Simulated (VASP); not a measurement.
CoS: relaxation of cell and atoms with LDA

Crystal: CoS.

```
Co S
1.0
     3.45552    0.00000    0.00000
    -1.72776    2.99257    0.00000
     0.00000    0.00000    3.37242
Co S
1 1
Direct
  0.00000 0.00000 0.00000
  0.66667 0.33333 0.50000
```

Measurements of this composition are mostly on another form, of space group No. 194.

```
Program                : VASP 6.6.1
Task                   : relaxation of cell and atoms
Functional             : LDA
Potentials or basis    : VASP PAW LDA potentials, release 64 (Co, S)
Cutoff                 : 600 eV
k mesh                 : 7 × 7 × 6
Occupations            : fermi-dirac, width 0.05 eV
Spin                   : collinear spin, ferromagnetic start
Starting moments       : [2.0, 0.0] μB
Target pressure        : 30 GPa
Further INCAR settings : ALGO = Fast; EDIFF = 1e-07; IBRION = 2; EDIFFG = -0.005; NSW = 60; ISIF = 3
Target pressure        : 30 GPa
```

```yaml
Relaxed_volume: 10.43 Å³/atom
Relaxed_cell: a = 2.935 Å, b = 2.935 Å, c = 2.796 Å, α = 90.00°, β = 90.00°, γ = 120.00°
Space_group_after_relaxing_to_0.05_Å: P-6m2 (No. 187)
Energy_change_on_relaxing_the_enthalpy_is_what_falls: -597.0 meV/atom
Ionic_steps: 17
Pressure_after_relaxing: 30.1 GPa
Band_gap_on_the_k_mesh: none (metal or under the smearing width)
Net_moment: 0.00 μB per cell
Valence_electrons_inside_the_program's_atomic_spheres: Co 8.78; S 3.72
```

The path:
```csv
step,energy change (eV),largest force (eV/Å),pressure (GPa),volume (Å³)
1,0.0000,0.0000,-24.89,34.87
2,11.4976,0.0000,574.92,12.55
3,-1.4103,0.0000,-4.07,24.08
4,-1.3954,0.0000,8.74,22.61
5,-1.1723,0.0000,32.03,20.75
6,-1.2169,0.0000,28.42,20.99
7,-1.2145,0.0000,28.44,20.97
8,-1.2091,0.0000,28.70,20.94
9,-1.1963,0.0000,29.56,20.87
10,-1.1895,0.0000,30.06,20.84
11,-1.1903,0.0000,30.34,20.84
12,-1.1933,0.0000,30.12,20.86
13,-1.1944,0.0000,29.99,20.86
14,-1.1941,0.0000,29.99,20.86
15,-1.1937,0.0000,30.04,20.86
16,-1.1938,0.0000,30.13,20.86
17,-1.1940,0.0000,30.05,20.86
```

Final structure:
```cif
data_structure
_symmetry_space_group_name_H-M 'P 1'
_symmetry_Int_Tables_number 1
_cell_length_a 2.9352
_cell_length_b 2.9352
_cell_length_c 2.7959
_cell_angle_alpha 90.000
_cell_angle_beta 90.000
_cell_angle_gamma 120.000
_cell_volume 20.86
loop_
_atom_site_label
_atom_site_type_symbol
_atom_site_fract_x
_atom_site_fract_y
_atom_site_fract_z
_atom_site_occupancy
Co1 Co 0.00000 0.00000 0.00000 1
S1 S 0.66667 0.33333 0.50000 1
```

Levels at points of the mesh, in eV from the Fermi level:
Spin up:
| k point | band 5 | band 6 | band 7 | band 8 | band 9 | band 10 |
| --- | --- | --- | --- | --- | --- | --- |
| (0.00, 0.00, 0.00) | -2.42 | -1.87 | -1.87 | 1.61 | 1.61 | 6.04 |
| (0.00, 0.00, 0.50) | -2.69 | -2.69 | -0.89 | 1.29 | 1.29 | 8.67 |
Spin down:
```tsv
k point	band 3	band 4	band 5	band 6	band 7	band 8	band 9	band 10	band 11	band 12
(0.00, 0.00, 0.00)	-4.50	-4.33	-2.42	-1.87	-1.87	1.61	1.61	6.04	7.22	8.06
(0.00, 0.00, 0.50)	-4.03	-4.03	-2.69	-2.69	-0.89	1.29	1.29	8.67	10.29	12.01
```

Wall time 4.6 min on 1 thread of AMD EPYC 9R45 (Zen 5), on a shared host, peak memory 0.16 GiB.

Caveat: the starting moments collapsed, and a magnetic state may lie lower; the cell is relaxed towards a set pressure, so the enthalpy falls and the energy may rise; the volume moved by over 15 % at a fixed basis, so the end points are rough. With open d or f shells a metallic result of LDA can be an artefact of self-interaction; +U or a hybrid may open a gap.
